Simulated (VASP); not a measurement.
A convergence study with VASP on YN (space group P1): a few settings are varied, all else stays as given below, so the limit is that of these other settings. The cell's lengths are 1 % over those of the tabulated start and both atoms are moved off their ideal sites, so it is off equilibrium.

```yaml
crystal:
  lattice:
    - [0.00000, 2.46440, 2.46440]
    - [2.46440, 0.00000, 2.46440]
    - [2.46440, 2.46440, 0.00000]
  atoms:
    - { symbol: Y, position: [0.98261, 0.00227, 0.01070] }
    - { symbol: N, position: [0.50510, 0.51002, 0.50160] }
```

Computed with PBE GGA, VASP's PBE PAW potentials (set 64) (plane waves; VASP 6.6.1). The last row used: 700 eV cut-off, 8×8×8 Γ-centred mesh, Gaussian smearing of 0.050 eV, potentials Y_sv N.

```
setting                      E (eV/atom)  pressure (GPa)  largest force (eV/Å)  electronic steps
---------------------------  -----------  --------------  --------------------  ----------------
ALGO = Normal, EDIFF = 1E-2      -9.1126           -1.07                 0.116                10
ALGO = Normal, EDIFF = 1E-3      -9.1126           -1.07                 0.117                10
ALGO = Normal, EDIFF = 1E-4      -9.1127           -2.21                 0.117                12
ALGO = Normal, EDIFF = 1E-5      -9.1127           -2.21                 0.117                13
ALGO = Normal, EDIFF = 1E-6      -9.1127           -2.20                 0.117                14
ALGO = Normal, EDIFF = 1E-8      -9.1127           -2.19                 0.117                16
ALGO = Normal, EDIFF = 1E-9      -9.1127           -2.19                 0.117                19
ALGO = Fast, EDIFF = 1E-2        -9.1121           -0.67                 0.122                10
ALGO = Fast, EDIFF = 1E-3        -9.1125           -2.26                 0.118                12
ALGO = Fast, EDIFF = 1E-4        -9.1127           -2.28                 0.117                14
ALGO = Fast, EDIFF = 1E-5        -9.1127           -2.21                 0.117                16
ALGO = Fast, EDIFF = 1E-6        -9.1127           -2.20                 0.117                19
ALGO = Fast, EDIFF = 1E-7        -9.1127           -2.22                 0.117                24
ALGO = Fast, EDIFF = 1E-8        -9.0581           -2.52                 0.162                47
```

The last row (ALGO = Fast, EDIFF = 1E-8) is not the converged limit, despite its tight threshold: it stopped on a wrong electronic solution, higher in energy than all other rows. The converged energy is the -9.1127 eV/atom on which the other tight runs of both algorithms agree.

Left out are rungs that failed or repeat a setting and relaxations that didn't move; long series are thinned to 24 rows.

The structure was generated: YN was put into an ordered model structure, which need not be its known phase. The cell was not relaxed at this level, it is distorted from the ideal structure.
